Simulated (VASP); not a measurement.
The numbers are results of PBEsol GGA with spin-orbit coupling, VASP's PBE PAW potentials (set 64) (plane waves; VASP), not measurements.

VASP input:

File KPOINTS_OPT:
```
k-points along high-symmetry lines
8
Line-mode
Reciprocal
  0.000000   0.000000   0.000000 ! GAMMA
  0.000000   0.500000   0.000000 ! X

  0.000000   0.500000   0.000000 ! X
  0.500000   0.500000   0.000000 ! M

  0.500000   0.500000   0.000000 ! M
  0.000000   0.000000   0.000000 ! GAMMA

  0.000000   0.000000   0.000000 ! GAMMA
  0.500000   0.500000   0.500000 ! R

  0.500000   0.500000   0.500000 ! R
  0.000000   0.500000   0.000000 ! X

  0.500000   0.500000   0.500000 ! R
  0.500000   0.500000   0.000000 ! M
```

### POSCAR
```
ZrRh
1
    3.2492969301    -0.0000000000     0.0000000000
   -0.0000000000     3.2492969301     0.0000000000
    0.0000000000    -0.0000000000     3.2492969301
Zr Rh
1 1
Direct
  0.5000000000   0.5000000000   0.5000000000
  0.0000000000   0.0000000000   0.0000000000
```

**INCAR**
```
ALGO  =  Normal
EDIFF  =  1E-6
ENCUT  =  400
GGA  =  PS
GGA_COMPAT  =  F
ISMEAR  =  0
LASPH  =  T
LCHARG  =  F
LMAXMIX  =  4
LREAL  =  F
LSORBIT  =  T
LWAVE  =  F
MAGMOM  =  0 0 0 0 0 0
NELM  =  100
PREC  =  Accurate
SIGMA  =  0.05
SYSTEM  =  ZrRh
```

### KPOINTS
```
Automatic mesh
0
Gamma
10 10 10
0 0 0
```

POTCAR, in this order: Zr_sv Rh_pv (PBE.64 set). Program: vasp_ncl.

What VASP printed:

### OSZICAR
```
       N       E                     dE             d eps       ncg     rms          rms(c)
DAV:   1     0.262777573622E+03    0.26278E+03   -0.13878E+04  4152   0.140E+03
DAV:   2    -0.485865661644E+01   -0.26764E+03   -0.26188E+03  4200   0.463E+02
DAV:   3    -0.194306116461E+02   -0.14572E+02   -0.14298E+02  6314   0.919E+01
DAV:   4    -0.199319209831E+02   -0.50131E+00   -0.49955E+00  4876   0.137E+01
DAV:   5    -0.199436627581E+02   -0.11742E-01   -0.11737E-01  5242   0.194E+00    0.163E+01
DAV:   6    -0.190928928948E+02    0.85077E+00   -0.14510E+00  4954   0.113E+01    0.648E+00
DAV:   7    -0.189487474941E+02    0.14415E+00   -0.70553E-01  4918   0.679E+00    0.110E+00
DAV:   8    -0.189508578871E+02   -0.21104E-02   -0.33251E-02  5448   0.155E+00    0.782E-01
DAV:   9    -0.189515067765E+02   -0.64889E-03   -0.10745E-02  4506   0.120E+00    0.242E-01
DAV:  10    -0.189513902973E+02    0.11648E-03   -0.21370E-03  4466   0.465E-01    0.967E-02
DAV:  11    -0.189512820035E+02    0.10829E-03   -0.30170E-04  5300   0.187E-01    0.319E-02
DAV:  12    -0.189512765280E+02    0.54755E-05   -0.22884E-05  4564   0.512E-02    0.814E-03
DAV:  13    -0.189512758376E+02    0.69037E-06   -0.17545E-06  3598   0.108E-02
   1 F= -.18951276E+02 E0= -.18950755E+02  d E =-.104260E-02  mag=    -0.0000    -0.0000    -0.0000
       N       E                     dE             ncg
```

**OUTCAR**
```
------------------------ aborting loop because EDIFF is reached ----------------------------------------
  FORCE on cell =-STRESS in cart. coord.  units (eV):
  Direction    XX          YY          ZZ          XY          YZ          ZX
  --------------------------------------------------------------------------------------
  Total        0.0196645      0.0196645      0.0196645     -0.0000000     -0.0000000      0.0000000
  in kB        0.9183877      0.9183877      0.9183877     -0.0000000     -0.0000000      0.0000000
  external PRESSURE =       0.9183877 kB  Pullay stress =       0.0000000 kB
  volume of cell :       34.31
      direct lattice vectors                 reciprocal lattice vectors
     3.249296930  0.000000000  0.000000000     0.307758885  0.000000000  0.000000000
     0.000000000  3.249296930  0.000000000     0.000000000  0.307758885  0.000000000
     0.000000000  0.000000000  3.249296930     0.000000000  0.000000000  0.307758885
  FREE ENERGIE OF THE ION-ELECTRON SYSTEM (eV)
  ---------------------------------------------------
  free  energy   TOTEN  =       -18.9512758376 eV

  energy  without entropy=      -18.9502332371  energy(sigma->0) =      -18.95075454

 Ion:    1  E_soc:     -0.1455603

 Ion:    2  E_soc:     -0.3066919
```
(Selected blocks of OUTCAR.)

File OUTCAR:
```
 val. band max:       11.2424503228   @ k =   0.4000   0.4000   0.3000

 cond. band min:      11.3321687009   @ k =   0.3000   0.1000   0.1000


 Fermi energy:        11.3216452944

 k-point     1 :       0.0000    0.0000    0.0000
  band No.  band energies     occupation
      1     -37.8650      1.00000
      2     -37.8650      1.00000
      3     -37.8592      1.00000
      4     -37.8592      1.00000
      5     -34.0906      1.00000
      6     -34.0906      1.00000
      7     -34.0906      1.00000
      8     -34.0906      1.00000
      9     -16.8834      1.00000
     10     -16.8834      1.00000
     11     -15.1446      1.00000
     12     -15.1446      1.00000
     13     -15.1446      1.00000
     14     -15.1446      1.00000
     15       4.1180      1.00000
     16       4.1180      1.00000
     17       6.0290      1.00000
     18       6.0290      1.00000
     19       6.0290      1.00000
     20       6.0290      1.00000
     21       8.7268      1.00000
     22       8.7268      1.00000
     23       8.7268      1.00000
     24       8.7268      1.00000
     25       8.9478      1.00000
     26       8.9478      1.00000
     27      12.3525      0.00000
     28      12.3525      0.00000
     29      12.3525      0.00000
     30      12.3525      0.00000
     31      15.5400      0.00000
     32      15.5400      0.00000
     33      15.5401      0.00000
     34      15.5430      0.00000

 k-point     2 :       0.1000    0.0000    0.0000
  band No.  band energies     occupation
      1     -37.9023      1.00000
      2     -37.9023      1.00000
      3     -37.8198      1.00000
      4     -37.8198      1.00000
      5     -34.0928      1.00000
      6     -34.0928      1.00000
      7     -34.0900      1.00000
      8     -34.0900      1.00000
      9     -16.8971      1.00000
     10     -16.8971      1.00000
     11     -15.1801      1.00000
     12     -15.1801      1.00000
     13     -15.1424      1.00000
     14     -15.1424      1.00000
...
```

The structure comes from a computed database's ZrRh entry (Pm-3m); how it stands against other phases isn't given here. It was relaxed first.
